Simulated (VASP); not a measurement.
# BiB (wurtzite type (invented)) (P6_3mc) in VASP: further runs

BiB (wurtzite type (invented)) is run at these levels: PBE; tasks: single point, relaxation of the atoms.

All numbers are computed with VASP 6.6.1; they aren't measurements. Logs are shortened: lines on timing, memory, paths and dates and some standing lists are left out, and cuts for length are marked.

### 1 The cell of the first run

Symmetry: P6_3mc, No. 186, hexagonal system. The conventional cell has a = 3.889 Å, b = 3.889 Å, c = 6.376 Å, α = 90.00°, β = 90.00°, γ = 120.00°. B (site symmetry 3m) has 4 Bi at 2.38 to 2.39 Å within 3.1 Å. Within 3.1 Å of Bi (site symmetry 3m) lie 4 B at 2.38 to 2.39 Å.

### 2 Single point, PBE (strain zz of -0.005, then relaxed in part)

Contents of INCAR:

```
SYSTEM = BiB
  ALGO = Normal
  EDIFF = 1E-6
  ENCUT = 520
  GGA = PE
  ISIF = 2
  ISMEAR = -1
  LASPH = .True.
  LCHARG = .False.
  LREAL = .False.
  LWAVE = .False.
  NBANDS = 26
  NELM = 80
  PREC = Accurate
  SIGMA = 0.025
```

Contents of KPOINTS:

```
k-points
0
Gamma
  9 9 6
  0 0 0
```

Contents of POSCAR:

```
BiB
1.0
    3.8888718160      0.0000000000      0.0000000000
   -1.9444359080      3.3678617847      0.0000000000
    0.0000000000      0.0000000000      6.3758822810
B Bi
2 2
Direct
    0.3333333333      0.6666666667     -0.0001514375
    0.6666666667      0.3333333333      0.4998485625
    0.3333333333      0.6666666667      0.3751514375
    0.6666666667      0.3333333333      0.8751514375
```

Potentials or basis: VASP PAW PBE potentials, release 64 (B, Bi_d).

On the command line:

```sh
cat potpaw_PBE.64/B/POTCAR potpaw_PBE.64/Bi_d/POTCAR > POTCAR
mpirun -np 1 vasp_std > vasp.out
```

OUTCAR:

```text
SYSTEM = BiB
   EDIFF = 1E-6
   ENCUT = 520
   GGA = PE
   ISIF = 2
   ISMEAR = -1
   LASPH = .True.
   LREAL = .False.
   NELM = 80
   PREC = Accurate

 ion  position               nearest neighbor table
   1  0.333  0.667  1.000-   4 2.38   4 2.38   4 2.38   3 2.39
   2  0.667  0.333  0.500-   3 2.38   3 2.38   3 2.38   4 2.39
   3  0.333  0.667  0.375-   2 2.38   2 2.38   2 2.38   1 2.39   4 3.90   4 3.90   4 3.90   4 3.90
                             4 3.90   4 3.90
   4  0.667  0.333  0.875-   1 2.38   1 2.38   1 2.38   2 2.39   3 3.90   3 3.90   3 3.90   3 3.90
                             3 3.90   3 3.90

  LATTYP: Found a hexagonal cell.
 ALAT       =     3.8888718160
 C/A-ratio  =     1.6395197843

  Lattice vectors:

 A1 = (   3.8888718160,   0.0000000000,   0.0000000000)
 A2 = (  -1.9444359080,   3.3678617847,   0.0000000000)
 A3 = (   0.0000000000,   0.0000000000,   6.3758822810)

Analysis of symmetry for initial positions (statically):
=====================================================================
 Subroutine PRICEL returns:
 Original cell was already a primitive cell.

 Routine SETGRP: Setting up the symmetry group for a
 hexagonal supercell.

 Subroutine GETGRP returns: Found 12 space group operations
 (whereof  6 operations were pure point group operations)
 out of a pool of 24 trial point group operations.

The static configuration has the point symmetry C_3v.
 The point group associated with its full space group is C_6v.

Analysis of symmetry for dynamics (positions and initial velocities):
=====================================================================
 Subroutine PRICEL returns:
 Original cell was already a primitive cell.

 Routine SETGRP: Setting up the symmetry group for a
 hexagonal supercell.

 Subroutine GETGRP returns: Found 12 space group operations
 (whereof  6 operations were pure point group operations)
 out of a pool of 24 trial point group operations.

The dynamic configuration has the point symmetry C_3v.
 The point group associated with its full space group is C_6v.

 Subroutine INISYM returns: Found 12 space group operations
 (whereof  6 operations are pure point group operations),
 and found     1 'primitive' translations

----------------------------------------------------------------------------------------

                                     Primitive cell

  volume of cell :      83.5061

  direct lattice vectors                    reciprocal lattice vectors
     3.888871816  0.000000000  0.000000000     0.257143986  0.148462150  0.000000000
    -1.944435908  3.367861785  0.000000000     0.000000000  0.296924299  0.000000000
     0.000000000  0.000000000  6.375882281     0.000000000  0.000000000  0.156841039
[... 92 lines left out ...]
   IBRION =     -1    ionic relax: 0-MD 1-quasi-New 2-CG
   NFREE  =      0    steps in history (QN), initial steepest desc. (CG)
   ISIF   =      2    stress and relaxation
   ISYM   =      2    0-nonsym 1-usesym 2-fastsym
   POTIM  = 0.5000    time-step for ionic-motion
   TEBEG  =    0.0;   TEEND  =   0.0 temperature during run
   PSTRESS=    0.0 pullay stress
   NELECT =      36.0000    total number of electrons
   NUPDOWN=      -1.0000    fix difference up-down
   EMIN   =  10.00;   EMAX   =-10.00  energy-range for DOS
   EFERMI =   0.00;   METHOD = LEGACY
   ISMEAR =    -1;   SIGMA  =   0.03  broadening in eV -4-tet -1-fermi 0-gaus
   EFERMI_NEDOS =   21; number of points for ismear=-14 and -15
   IALGO  =     38    algorithm
   IMIX   =      4    mixing-type and parameters
     AMIX     =   0.40;   BMIX     =  1.00
     AMIX_MAG =   1.60;   BMIX_MAG =  1.00
  volume/ion in A,a.u.               =      20.88       140.88
  Fermi-wavevector in a.u.,A,eV,Ry     =   1.236715  2.337052 20.809619  1.529464
  Thomas-Fermi vector in A             =   2.371312
   LORBIT       =      0    0 simple, 1 ext, 2 COOP (PROOUT), +10 PAW based schemes
   GGA     = PE    functional components
   LHFCALC =     F    Hartree Fock is set to
   AEXX    =    0.0000 exact exchange contribution
   IVDW    =     0    specifies the selected vdW correction
   LEPSILON=     F    determine dielectric tensor
   LRPA    =     F    only Hartree local field effects (RPA)
 non-spin polarized calculation
  energy-cutoff  :      520.00
  volume of cell :       83.51
 maximum number of plane-waves:      2280
 NGX is ok and might be reduce to    30
   NGX = 15   NGY = 15   NGZ = 23

 number of electron      36.0000021 magnetization

 Free energy of the ion-electron system (eV)
  ---------------------------------------------------
  ext. energy  EPLUGINS =         0.00000000
  ---------------------------------------------------
  free energy    TOTEN  =       -17.95492063 eV

  energy without entropy =      -17.95465118  energy(sigma->0) =      -17.95478590

 E-fermi :   7.1135     XC(G=0):  -9.9801

 val. band max:        7.1068107483   @ k =   0.0000   0.0000   0.0000
 cond. band min:       7.1713468087   @ k =   0.0000   0.0000   0.1667
 fundamental gap:      0.0645360604
 Fermi energy:         7.1135369179

 k-point     1 :       0.0000    0.0000    0.0000
  band No.  band energies     occupation
      1     -16.0918      2.00000
      2     -16.0875      2.00000
      3     -16.0827      2.00000
      4     -16.0827      2.00000
      5     -16.0705      2.00000
      6     -16.0705      2.00000
[... 685 lines left out ...]
     25      13.8973      0.00000
     26      13.8973      0.00000

 [... further k-points ...]

------------------------ aborting loop because EDIFF is reached ----------------------------------------

  FORCE on cell =-STRESS in cart. coord.  units (eV):
  Direction    XX          YY          ZZ          XY          YZ          ZX
  --------------------------------------------------------------------------------------
  -------------------------------------------------------------------------------------
  Total        0.0333434      0.0333434      0.4351367      0.0000000      0.0000000      0.0000000
  in kB        0.6397386      0.6397386      8.3486865      0.0000000      0.0000000      0.0000000
  external PRESSURE =       3.2093879 kB  Pullay stress =       0.0000000 kB

 VOLUME and BASIS-vectors are now :
 -----------------------------------------------------------------------------
  energy-cutoff  :      520.00
  volume of cell :       83.51
      direct lattice vectors                 reciprocal lattice vectors
     3.888871816  0.000000000  0.000000000     0.257143986  0.148462150  0.000000000
    -1.944435908  3.367861785  0.000000000     0.000000000  0.296924299  0.000000000
     0.000000000  0.000000000  6.375882281     0.000000000  0.000000000  0.156841039

 POSITION                                       TOTAL-FORCE (eV/Angst)
 -----------------------------------------------------------------------------------
     -0.00000      2.24524      6.37492        -0.000000      0.000000     -0.000647
      1.94444      1.12262      3.18698         0.000000     -0.000000     -0.000647
     -0.00000      2.24524      2.39192         0.000000      0.000000      0.000647
      1.94444      1.12262      5.57986        -0.000000      0.000000      0.000647
 -----------------------------------------------------------------------------------
    total drift:                               -0.000000     -0.000000     -0.000240

  FREE ENERGIE OF THE ION-ELECTRON SYSTEM (eV)
  ---------------------------------------------------
  free  energy   TOTEN  =       -17.9549206313 eV

  energy  without entropy=      -17.9546511785  energy(sigma->0) =      -17.95478590
```

OSZICAR:

```text
N       E                     dE             d eps       ncg     rms          rms(c)
DAV:   1     0.353417773822E+03    0.35342E+03   -0.18494E+04  2496   0.161E+03
DAV:   2     0.144978987891E+02   -0.33892E+03   -0.33003E+03  2536   0.426E+02
DAV:   3    -0.181822967864E+02   -0.32680E+02   -0.32211E+02  3144   0.146E+02
DAV:   4    -0.193054425335E+02   -0.11231E+01   -0.11199E+01  3040   0.286E+01
DAV:   5    -0.193490771764E+02   -0.43635E-01   -0.43628E-01  3542   0.524E+00    0.535E+00
DAV:   6    -0.179839484364E+02    0.13651E+01   -0.30919E+00  3168   0.100E+01    0.196E+00
DAV:   7    -0.179592871343E+02    0.24661E-01   -0.50702E-01  2910   0.291E+00    0.107E+00
DAV:   8    -0.179569204646E+02    0.23667E-02   -0.63791E-02  3058   0.209E+00    0.219E-01
DAV:   9    -0.179544467939E+02    0.24737E-02   -0.11395E-02  3324   0.937E-01    0.752E-02
DAV:  10    -0.179548277084E+02   -0.38091E-03   -0.16085E-03  3304   0.246E-01    0.419E-02
DAV:  11    -0.179549226518E+02   -0.94943E-04   -0.35831E-04  3006   0.139E-01    0.134E-02
DAV:  12    -0.179549193746E+02    0.32773E-05   -0.27870E-05  2704   0.313E-02    0.388E-03
DAV:  13    -0.179549207273E+02   -0.13527E-05   -0.44995E-06  2552   0.144E-02    0.147E-03
DAV:  14    -0.179549206313E+02    0.95956E-07   -0.41714E-07  1662   0.777E-03
   1 F= -.17954921E+02 E0= -.17954786E+02  d E =-.269453E-03
```

stdout:

```text
POSCAR found type information on POSCAR B Bi
 POSCAR found :  2 types and       4 ions
 scaLAPACK will be used
 LDA part: xc-table for (Slater+PW92), standard interpolation
 POSCAR, INCAR and KPOINTS ok, starting setup
 FFT: planning ... GRIDC
 FFT: planning ... GRID_SOFT
 FFT: planning ... GRID
 WAVECAR not read
 entering main loop
```

Wall time 60 s (1 thread of Intel Xeon Platinum 8488C (Sapphire Rapids), shared host); peak memory 0.24 GiB.

What came out:

| Quantity | Value |
| --- | --- |
| Free energy | -17.9549 eV |
| Pressure | 0.3 GPa |
| Band gap on the k mesh | zero (filled and empty bands touch) |

Caveat: the cell differs from its parent crystal (strain zz of -0.005, then relaxed in part); spin-orbit coupling is left out, which moves the levels of the heavy elements.

(Continued in part 2 of 2.)

The gap in the log of VASP goes by the Fermi energy; the results here count the filled bands.